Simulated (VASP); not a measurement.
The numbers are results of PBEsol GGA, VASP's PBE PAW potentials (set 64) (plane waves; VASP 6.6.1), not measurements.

A VASP calculation is set up with these files.

### KPOINTS
```
Automatic mesh
0
Gamma
9 7 6
0 0 0
```

### INCAR
```
# general
SYSTEM    =  FeS2
PREC      =  Accurate
ENCUT     =  400   # plane-wave cut-off (eV)
LREAL     =  .False.   # projection in real space or not
LASPH     =  .True.   # aspherical one-centre terms

# electronic loop
EDIFF     =  1E-8   # SCF stop (eV)
NELM      =  100
ALGO      =  Normal
LMAXMIX   =  4

# smearing
ISMEAR    =  0
SIGMA     =  0.01   # width (eV)

# functional
GGA       =  PS   # PBEsol

# ions
IBRION    =  8
NSW       =  1

# output
LWAVE     =  .False.
LCHARG    =  .False.

# other
LEPSILON  =  .True.
```

POSCAR:
```
FeS2
1
    3.3451309518     0.0000000000     0.0000000000
    0.0000000000     4.3711989501     0.0000000000
    0.0000000000    -0.0000000000     5.3357506984
Fe S
2 4
Direct
  0.0000000000   0.0000000000   0.0000000000
  0.5000000000   0.5000000000   0.5000000000
  0.0000000000   0.2063407785   0.3747410361
  0.5000000000   0.7063407785   0.1252589639
  0.5000000000   0.2936592215   0.8747410361
  0.0000000000   0.7936592215   0.6252589639
```

POTCAR, in this order: Fe S (PBE.64 set). Program: vasp_std.

Output of the run:

### OUTCAR
```
 ion  position               nearest neighbor table
   1  0.000  0.000  0.000-   3 2.19   6 2.19   5 2.21   4 2.21   4 2.21   5 2.21
   2  0.500  0.500  0.500-   4 2.19   5 2.19   3 2.21   6 2.21   3 2.21   6 2.21
   3  0.000  0.206  0.375-   1 2.19   2 2.21   2 2.21   6 2.25
   4  0.500  0.706  0.125-   2 2.19   1 2.21   1 2.21   5 2.25
   5  0.500  0.294  0.875-   2 2.19   1 2.21   1 2.21   4 2.25
   6  0.000  0.794  0.625-   1 2.19   2 2.21   2 2.21   3 2.25
  LATTYP: Found a simple orthorhombic cell.
 ALAT       =     3.3451309518
 B/A-ratio  =     1.3067347775
 C/A-ratio  =     1.5950797668
 Subroutine PRICEL returns:
 Original cell was already a primitive cell.
 Subroutine GETGRP returns: Found  8 space group operations
The static configuration has the point symmetry C_2h.
 The point group associated with its full space group is D_2h.
The dynamic configuration has the point symmetry C_2h.
 Subroutine INISYM returns: Found  8 space group operations
 Subroutine IBZKPT returns following result:
 Found     80 irreducible k-points:

 Following reciprocal coordinates:
            Coordinates               Weight
  0.000000  0.000000  0.000000      1.000000
  0.111111  0.000000  0.000000      2.000000
  0.222222  0.000000  0.000000      2.000000
  0.333333  0.000000  0.000000      2.000000
  0.444444  0.000000  0.000000      2.000000
  0.000000  0.142857  0.000000      2.000000
  0.111111  0.142857  0.000000      4.000000
  0.222222  0.142857  0.000000      4.000000
  0.333333  0.142857  0.000000      4.000000
  0.444444  0.142857  0.000000      4.000000
  0.000000  0.285714  0.000000      2.000000
  0.111111  0.285714  0.000000      4.000000
  0.222222  0.285714  0.000000      4.000000
  0.333333  0.285714  0.000000      4.000000
  0.444444  0.285714  0.000000      4.000000
  0.000000  0.428571  0.000000      2.000000
  0.111111  0.428571  0.000000      4.000000
  0.222222  0.428571  0.000000      4.000000
  0.333333  0.428571  0.000000      4.000000
  0.444444  0.428571  0.000000      4.000000
  0.000000  0.000000  0.166667      2.000000
  0.111111  0.000000  0.166667      4.000000
  0.222222  0.000000  0.166667      4.000000
  0.333333  0.000000  0.166667      4.000000
  0.444444  0.000000  0.166667      4.000000
  0.000000  0.142857  0.166667      4.000000
  0.111111  0.142857  0.166667      8.000000
  0.222222  0.142857  0.166667      8.000000
  0.333333  0.142857  0.166667      8.000000
  0.444444  0.142857  0.166667      8.000000
  0.000000  0.285714  0.166667      4.000000
  0.111111  0.285714  0.166667      8.000000
  0.222222  0.285714  0.166667      8.000000
  0.333333  0.285714  0.166667      8.000000
  0.444444  0.285714  0.166667      8.000000
  0.000000  0.428571  0.166667      4.000000
  0.111111  0.428571  0.166667      8.000000
  0.222222  0.428571  0.166667      8.000000
  0.333333  0.428571  0.166667      8.000000
  0.444444  0.428571  0.166667      8.000000
 Subroutine IBZKPT_HF returns following result:
   k-points           NKPTS =     80   k-points in BZ     NKDIM =     80   number of bands    NBANDS=     24
   number of dos      NEDOS =    301   number of ions     NIONS =      6
   total plane-waves  NPLWV =  25920
   dimension x,y,z NGX =    24 NGY =   30 NGZ =   36
   dimension x,y,z NGXF=    48 NGYF=   60 NGZF=   72
   ions per type =               2   4
   PREC   = accura    normal or accurate (medium, high low for compatibility)
   ISTART =      0    job   : 0-new  1-cont  2-samecut
   ICHARG =      2    charge: 1-file 2-atom 10-const
   ISPIN  =      1    spin polarized calculation?
   LNONCOLLINEAR =      F non collinear calculations
...
```

File OUTCAR:
```


 HEAD OF MICROSCOPIC STATIC DIELECTRIC TENSOR (INDEPENDENT PARTICLE, excluding Hartree and local field effects)
 ------------------------------------------------------
          19.121438     0.000000     0.000000
           0.000000    22.145252     0.000000
           0.000000    -0.000000    20.700625
 ------------------------------------------------------

 MACROSCOPIC STATIC DIELECTRIC TENSOR (including local field effects in DFT)
 ------------------------------------------------------
          18.742207     0.000000     0.000000
           0.000000    21.599134    -0.000000
           0.000000    -0.000000    20.228303
 ------------------------------------------------------

 PIEZOELECTRIC TENSOR (including local field effects)  for field in x, y, z        (e  Angst)
          XX          YY          ZZ          XY          YZ          ZX
  --------------------------------------------------------------------------------
  x     0.00000     0.00000     0.00000     0.00000     0.00000     0.00000
  y     0.00000     0.00000     0.00000     0.00000     0.00000     0.00000
  z     0.00000     0.00000     0.00000     0.00000     0.00000     0.00000

 PIEZOELECTRIC TENSOR (including local field effects)  for field in x, y, z        (C/m^2)
          XX          YY          ZZ          XY          YZ          ZX
  --------------------------------------------------------------------------------
  x     0.00000     0.00000     0.00000     0.00000     0.00000     0.00000
  y     0.00000     0.00000     0.00000     0.00000     0.00000     0.00000
  z     0.00000     0.00000     0.00000     0.00000     0.00000     0.00000

 BORN EFFECTIVE CHARGES (including local field effects) (in |e|, cummulative output)
 ---------------------------------------------------------------------------------
 ion    1
    1    -3.98389     0.00000     0.00000
    2     0.00000    -4.82667    -0.72499
    3     0.00000    -0.67268    -5.46957
 ion    2
    1    -3.98389     0.00000     0.00000
    2     0.00000    -4.82667     0.72499
    3     0.00000     0.67268    -5.46957
 ion    3
    1     1.99195     0.00000     0.00000
    2     0.00000     2.41333    -0.27722
    3     0.00000    -0.33366     2.73478
 ion    4
    1     1.99195     0.00000     0.00000
    2     0.00000     2.41333     0.27722
    3     0.00000     0.33366     2.73478
 ion    5
    1     1.99195     0.00000     0.00000
    2     0.00000     2.41333     0.27722
    3     0.00000     0.33366     2.73478
 ion    6
    1     1.99195     0.00000     0.00000
    2     0.00000     2.41333    -0.27722
    3     0.00000    -0.33366     2.73478
```
(Selected blocks of OUTCAR.)

The dielectric response may not be converged in the k-mesh; for small gaps it tends to come out too large. Tensors are in the Cartesian frame of the cell as typed.

The compound is FeS2 in the marcasite structure. It was relaxed first. The run is not spin-polarised, so no magnetic state was tried.
